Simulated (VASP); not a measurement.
These are PW91 GGA, VASP's PBE PAW potentials (set 64) (plane waves; VASP) values and carry that method's errors.

VASP ran on this input.

INCAR:
```
SYSTEM = TlBr
PREC = Accurate; ENCUT = 520; LREAL = .FALSE.
LASPH = .TRUE.
EDIFF = 1E-6; NELM = 100; ALGO = Normal
LMAXMIX = 4
ISMEAR = 0; SIGMA = 0.05
GGA = 91
IBRION = 2; NSW = 60; ISIF = 3
EDIFFG = -0.01
LWAVE = .FALSE.; LCHARG = .FALSE.
```

### KPOINTS
```
kpoints
0
Gamma
 6 6 6
0 0 0
```

### POSCAR
```
TlBr
1
    3.9900000000     0.0000000000     0.0000000000
    0.0000000000     3.9900000000     0.0000000000
    0.0000000000     0.0000000000     3.9900000000
Tl Br
1 1
Direct
  0.0000000000   0.0000000000   0.0000000000
  0.5000000000   0.5000000000   0.5000000000
```

POTCAR, in this order: Tl_d Br (PBE.64 set). Program: vasp_std.

Problem. What will the output report for the number of irreducible k-points (NKPTS), largest plane-wave count, number of space-group operations, FFT grid (NGX, NGY, NGZ)?

Solution. 
- number of irreducible k-points (NKPTS) = 20
- largest plane-wave count = 1743
- number of space-group operations = 48
- FFT grid (NGX, NGY, NGZ) = 30 × 30 × 30

The compound is TlBr in the CsCl type structure. This run relaxes it. Symmetry was kept, so distortions that lower it aren't found.
